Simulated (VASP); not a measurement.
Given:

```
HfO4Si
1.0
   -3.27878     3.27878     2.98235
    3.27878    -3.27878     2.98235
    3.27878     3.27878    -2.98235
Hf Si O
2 2 8
Direct
  0.00000   0.00000   0.00000
  0.75000   0.25000   0.50000
  0.25000   0.75000   0.50000
  0.50000   0.50000   0.00000
  0.13405   0.31910   0.81495
  0.06910   0.75415   0.68505
  0.50415   0.31910   0.18505
  0.06910   0.38405   0.31495
  0.61595   0.93090   0.68505
  0.68090   0.86595   0.18505
  0.24585   0.93090   0.31495
  0.68090   0.49585   0.81495
```

These are r2SCAN meta-GGA, VASP's PBE PAW potentials (set 64) (plane waves; VASP 6.6.1) values and carry that method's errors. Run with 520 eV cut-off, 6×6×6 Γ-centred mesh, tetrahedra with Blöchl corrections, potentials Hf_pv Si O.

The path is coarsely sampled, so an indirect gap can come out somewhat too large. Unless said otherwise, spin-orbit coupling is left out, though it shifts the bands of the heavy elements here.

### Question
Tabulate the total density of states (states/eV per cell) against energy (eV; zero at the valence-band maximum or, without a gap, the Fermi level).

### Answer

(E (eV), DOS (states/eV)): (-9.95, 0.00); (-9.47, 0.00); (-8.99, 0.00); (-8.51, 0.00); (-7.91, 0.00); (-7.43, 0.79); (-6.95, 2.32); (-6.47, 1.89); (-5.99, 1.85); (-5.51, 4.40); (-4.91, 3.24); (-4.43, 3.99); (-3.95, 6.23); (-3.47, 8.34); (-2.99, 6.55); (-2.51, 5.94); (-2.03, 9.59); (-1.43, 7.08); (-0.95, 14.8); (-0.47, 8.59); (0.01, 0.09); (0.49, 0.00); (0.97, 0.00); (1.57, 0.00); (2.05, 0.00); (2.53, 0.00); (3.01, 0.00); (3.49, 0.00); (3.97, 0.00); (4.45, 0.00); (5.05, 0.00); (5.53, 0.00); (6.01, 0.79); (6.49, 4.93); (6.97, 4.41); (7.45, 5.48); (8.05, 2.85); (8.53, 3.97)
The run held only 45 bands for 76 electrons, too few for all the Hf 5d states, so the upper part of the conduction-band density is incomplete, and the table stops where the computed bands run out.
Within 2 eV below the valence-band maximum the largest weight inside VASP's projection spheres is O p.

The structure comes from a computed database's HfSiO4 entry (I4_1/amd); how it stands against other phases isn't given here. It was relaxed first.
